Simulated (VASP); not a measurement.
Calculation: PBEsol GGA, VASP's PBE PAW potentials (set 64) (plane waves; VASP).

VASP ran on this input.

File POSCAR:
```
TbCu5
1
    5.0300000000     0.0000000000     0.0000000000
   -2.5150000000     4.3561080000     0.0000000000
    0.0000000000     0.0000000000     4.0900000000
Cu Tb
5 1
Direct
  0.4994120000  -0.0155600000   0.4941630000
  0.5029570000   0.5013050000   0.5110730000
  0.0004260000   0.5080110000   0.5001820000
  0.3228850000   0.6670090000  -0.0143560000
  0.6674620000   0.3339270000   0.0179700000
  0.0068580000   0.0053080000  -0.0090310000
```

### KPOINTS
```
Automatic mesh
0
gamma
 5 5 5
```

### INCAR
```
SYSTEM=TbCu5
PREC=Accurate; ENCUT=300; LREAL=.FALSE.
LASPH=.TRUE.
EDIFF=1E-6; NELM=100; ALGO=Normal
LMAXMIX=6
ISMEAR=-1; SIGMA=0.1
GGA=PS
MAGMOM=5*0.0 6.0
ISPIN=2
ISIF=2
LWAVE=.FALSE.; LCHARG=.FALSE.; LORBIT=11
```

POTCAR, in this order: Cu Tb (PBE.64 set). Program: vasp_std.

The resulting files:

File OSZICAR:
```
       N       E                     dE             d eps       ncg     rms          rms(c)
DAV:   1     0.534473785259E+03    0.53447E+03   -0.20440E+04 13578   0.250E+03
DAV:   2     0.609217956945E+02   -0.47355E+03   -0.45251E+03 12876   0.428E+02
DAV:   3    -0.295525935929E+02   -0.90474E+02   -0.82897E+02 13389   0.196E+02
DAV:   4    -0.372321530311E+02   -0.76796E+01   -0.74969E+01 18573   0.603E+01
DAV:   5    -0.384342533241E+02   -0.12021E+01   -0.11718E+01 22113   0.182E+01    0.540E+01
DAV:   6    -0.535910891607E+02   -0.15157E+02   -0.13782E+02 14586   0.334E+02    0.106E+02
DAV:   7    -0.428442054047E+02    0.10747E+02   -0.17452E+02 13250   0.871E+01    0.122E+02
DAV:   8    -0.371881944691E+02    0.56560E+01   -0.48492E+01 17140   0.547E+01    0.327E+01
DAV:   9    -0.329871751084E+02    0.42010E+01   -0.17068E+01 15546   0.629E+01    0.239E+01
DAV:  10    -0.319663067281E+02    0.10209E+01   -0.59275E+00 19249   0.608E+01    0.246E+01
DAV:  11    -0.321423511663E+02   -0.17604E+00   -0.23663E+00 18293   0.108E+01    0.248E+01
DAV:  12    -0.320319467606E+02    0.11040E+00   -0.19428E-01 20668   0.448E+00    0.289E+01
DAV:  13    -0.323058139307E+02   -0.27387E+00   -0.17549E-01 21545   0.503E+00    0.268E+01
DAV:  14    -0.322442728391E+02    0.61541E-01   -0.11009E+00 16049   0.211E+01    0.149E+01
DAV:  15    -0.323180587183E+02   -0.73786E-01   -0.72856E-01 16854   0.203E+01    0.135E+01
DAV:  16    -0.323117659876E+02    0.62927E-02   -0.24400E-01 17691   0.124E+01    0.114E+01
DAV:  17    -0.323130209950E+02   -0.12550E-02   -0.13720E-01 17935   0.391E+00    0.108E+01
DAV:  18    -0.323159402074E+02   -0.29192E-02   -0.26624E-02 21616   0.238E+00    0.998E+00
DAV:  19    -0.323128977532E+02    0.30425E-02   -0.13232E-02 21561   0.212E+00    0.904E+00
DAV:  20    -0.323033037008E+02    0.95941E-02   -0.11516E-02 19041   0.263E+00    0.775E+00
DAV:  21    -0.323060942668E+02   -0.27906E-02   -0.14628E-02 20737   0.177E+00    0.642E+00
DAV:  22    -0.323105533553E+02   -0.44591E-02   -0.58485E-03 17706   0.164E+00    0.586E+00
DAV:  23    -0.323122154919E+02   -0.16621E-02   -0.38956E-03 16979   0.121E+00    0.549E+00
DAV:  24    -0.323123169119E+02   -0.10142E-03   -0.28372E-03 17617   0.941E-01    0.482E+00
DAV:  25    -0.323147403401E+02   -0.24234E-02   -0.18472E-03 19074   0.967E-01    0.398E+00
DAV:  26    -0.323161369050E+02   -0.13966E-02   -0.14527E-03 19970   0.659E-01    0.329E+00
DAV:  27    -0.323167540132E+02   -0.61711E-03   -0.17523E-03 20188   0.504E-01    0.255E+00
DAV:  28    -0.323176133803E+02   -0.85937E-03   -0.70447E-04 19177   0.641E-01    0.221E+00
DAV:  29    -0.323179751689E+02   -0.36179E-03   -0.28830E-04 20793   0.340E-01    0.200E+00
DAV:  30    -0.323181077745E+02   -0.13261E-03   -0.22839E-04 19735   0.243E-01    0.175E+00
DAV:  31    -0.323183282132E+02   -0.22044E-03   -0.38441E-04 18107   0.247E-01    0.147E+00
DAV:  32    -0.323187766643E+02   -0.44845E-03   -0.22846E-04 18491   0.392E-01    0.120E+00
DAV:  33    -0.323190668415E+02   -0.29018E-03   -0.20668E-04 19333   0.333E-01    0.931E-01
DAV:  34    -0.323190923963E+02   -0.25555E-04   -0.98870E-05 19530   0.159E-01    0.732E-01
DAV:  35    -0.323191832075E+02   -0.90811E-04   -0.99082E-05 16640   0.114E-01    0.580E-01
DAV:  36    -0.323192538446E+02   -0.70637E-04   -0.56372E-05 16146   0.969E-02    0.480E-01
DAV:  37    -0.323193234402E+02   -0.69596E-04   -0.11799E-04 15694   0.154E-01    0.388E-01
DAV:  38    -0.323193605511E+02   -0.37111E-04   -0.94397E-05 15783   0.862E-02    0.269E-01
DAV:  39    -0.323193924654E+02   -0.31914E-04   -0.80712E-05 14833   0.942E-02    0.221E-01
DAV:  40    -0.323194074507E+02   -0.14985E-04   -0.45968E-05 13231   0.483E-02    0.184E-01
DAV:  41    -0.323193937654E+02    0.13685E-04   -0.81598E-06 12776   0.303E-02    0.199E-01
DAV:  42    -0.323193958853E+02   -0.21199E-05   -0.16125E-06  8298   0.138E-02    0.196E-01
DAV:  43    -0.323194022236E+02   -0.63383E-05   -0.35827E-06  6125   0.164E-02    0.190E-01
DAV:  44    -0.323194228000E+02   -0.20576E-04   -0.74089E-05  8569   0.624E-02    0.203E-01
DAV:  45    -0.323194518620E+02   -0.29062E-04   -0.31439E-04 12338   0.126E-01    0.211E-01
DAV:  46    -0.323194888411E+02   -0.36979E-04   -0.14945E-04  9550   0.810E-02    0.188E-01
DAV:  47    -0.323194162231E+02    0.72618E-04   -0.15793E-04 12879   0.101E-01    0.185E-01
DAV:  48    -0.323194265811E+02   -0.10358E-04   -0.11898E-05  6680   0.219E-02    0.186E-01
DAV:  49    -0.323193576319E+02    0.68949E-04   -0.20690E-04 10637   0.943E-02    0.185E-01
DAV:  50    -0.323193089792E+02    0.48653E-04   -0.30300E-04 10923   0.108E-01    0.151E-01
DAV:  51    -0.323192986711E+02    0.10308E-04   -0.27869E-04 11893   0.123E-01    0.581E-02
DAV:  52    -0.323193239921E+02   -0.25321E-04   -0.11677E-04 10968   0.608E-02    0.505E-02
DAV:  53    -0.323193531667E+02   -0.29175E-04   -0.21261E-05  9085   0.256E-02    0.455E-02
DAV:  54    -0.323193839162E+02   -0.30750E-04   -0.14109E-04 13023   0.899E-02    0.452E-02
DAV:  55    -0.323193896217E+02   -0.57054E-05   -0.34371E-04 10854   0.121E-01    0.365E-02
DAV:  56    -0.323194192707E+02   -0.29649E-04   -0.28134E-04 10935   0.108E-01    0.301E-02
DAV:  57    -0.323194524891E+02   -0.33218E-04   -0.97039E-05 10788   0.587E-02    0.264E-02
DAV:  58    -0.323194508222E+02    0.16669E-05   -0.10038E-05 10268   0.271E-02    0.213E-02
DAV:  59    -0.323194488532E+02    0.19690E-05   -0.14455E-06  7311   0.735E-03    0.219E-02
DAV:  60    -0.323194262736E+02    0.22580E-04   -0.25523E-05  6953   0.346E-02    0.223E-02
DAV:  61    -0.323194330382E+02   -0.67646E-05   -0.11330E-06  5971   0.763E-03    0.217E-02
DAV:  62    -0.323194377193E+02   -0.46811E-05   -0.29629E-07  5964   0.797E-03    0.203E-02
DAV:  63    -0.323194392865E+02   -0.15671E-05   -0.53639E-07  5964   0.839E-03    0.181E-02
DAV:  64    -0.323194138645E+02    0.25422E-04   -0.34890E-05  7000   0.424E-02    0.207E-02
DAV:  65    -0.323193867057E+02    0.27159E-04   -0.77529E-05  8413   0.560E-02    0.261E-02
DAV:  66    -0.323193425389E+02    0.44167E-04   -0.20134E-04 10122   0.883E-02    0.342E-02
DAV:  67    -0.323192640295E+02    0.78509E-04   -0.51946E-04 11086   0.140E-01    0.445E-02
DAV:  68    -0.323192906995E+02   -0.26670E-04   -0.25455E-04 10924   0.916E-02    0.395E-02
DAV:  69    -0.323193266628E+02   -0.35963E-04   -0.84234E-05  9700   0.517E-02    0.316E-02
DAV:  70    -0.323193509653E+02   -0.24302E-04   -0.75318E-06 11293   0.210E-02    0.227E-02
DAV:  71    -0.323193579014E+02   -0.69362E-05   -0.85000E-06  7715   0.246E-02    0.246E-02
DAV:  72    -0.323193570235E+02    0.87796E-06   -0.34596E-06  5964   0.136E-02
   1 F= -.32319357E+02 E0= -.32158142E+02  d E =-.322430E+00  mag=     6.0233
```

OUTCAR:
```
------------------------ aborting loop because EDIFF is reached ----------------------------------------
  FORCE on cell =-STRESS in cart. coord.  units (eV):
  Direction    XX          YY          ZZ          XY          YZ          ZX
  --------------------------------------------------------------------------------------
  Total       -3.0703049     -3.0315899     -3.1702505     -0.0686334      0.0126842      0.0654771
  in kB      -54.8911288    -54.1989781    -56.6779635     -1.2270324      0.2267685      1.1706045
  external PRESSURE =     -55.2560234 kB  Pullay stress =       0.0000000 kB
  volume of cell :       89.62
      direct lattice vectors                 reciprocal lattice vectors
     5.030000000  0.000000000  0.000000000     0.198807157  0.114781360  0.000000000
    -2.515000000  4.356108000  0.000000000     0.000000000  0.229562720  0.000000000
     0.000000000  0.000000000  4.090000000     0.000000000  0.000000000  0.244498778
  FREE ENERGIE OF THE ION-ELECTRON SYSTEM (eV)
  ---------------------------------------------------
  free  energy   TOTEN  =       -32.3193570235 eV

  energy  without entropy=      -31.9969270074  energy(sigma->0) =      -32.15814202

 total charge

# of ion       s       p       d       f       tot
--------------------------------------------------
    1        0.484   0.384   9.143   0.000  10.011
    2        0.483   0.379   9.142   0.000  10.004
    3        0.485   0.389   9.142   0.000  10.016
    4        0.512   0.386   9.140   0.000  10.038
    5        0.507   0.373   9.139   0.000  10.019
    6        2.049   5.616   0.447   8.126  16.239
--------------------------------------------------
tot          4.519   7.528  46.153   8.126  66.325

 magnetization (x)

# of ion       s       p       d       f       tot
--------------------------------------------------
    1        0.000   0.003   0.014   0.000   0.017
    2        0.000   0.003   0.014   0.000   0.017
    3        0.000   0.003   0.015   0.000   0.017
    4       -0.001   0.006   0.008   0.000   0.013
    5       -0.001   0.006   0.008   0.000   0.013
    6        0.000  -0.042   0.069   5.698   5.725
--------------------------------------------------
tot         -0.001  -0.023   0.127   5.698   5.802
```
(Selected blocks of OUTCAR.)

At this cut-off the stress carries a Pulay error, which pulls relaxed volumes low.

The structure comes from a measured TbCu5 entry of the Crystallography Open Database, whose conditions weren't checked. The cell was not relaxed at this level, atoms are displaced from their ideal sites. The k-mesh is coarse (spacing up to 0.31 per Å, 2π included), so the numbers may not be converged in it.
